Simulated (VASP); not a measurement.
A cell of RuAl (CsCl type) near equilibrium:

```xyz
2
Lattice="3.0014 0.0000 0.0000 0.0000 3.0014 0.0000 0.0000 0.0000 3.0014" Properties=species:S:1:pos:R:3 pbc="T T T"
Al     1.5007     1.5007     1.5007
Ru     0.0000     0.0000     0.0000
```

These are PBE GGA, VASP's PBE PAW potentials (set 64) (plane waves; VASP) values and carry that method's errors.

```tsv
run	ΔE (meV/atom)	σxx	σyy	σzz	largest shear component, with its sign (GPa)	largest force (eV/Å)
as it is	0.0	0.35	0.35	0.35	0.00	0.000
after one change	42.3	0.95	2.57	2.57	0.00	1.126
```
Stress is in GPa, positive when the cell is compressed.

Q: Which change was made?
A) atom 2 (Ru) moved by 0.150 Å along x
B) uniaxial strain of -2.0 % along y
C) atom 1 (Al) moved by 0.200 Å along y
D) isotropic strain of -1.5 %

A: A, atom 2 (Ru) moved by 0.150 Å along x

The compound is RuAl in the CsCl type structure. The electron count is odd and the run is not spin-polarised, which forces a metal.
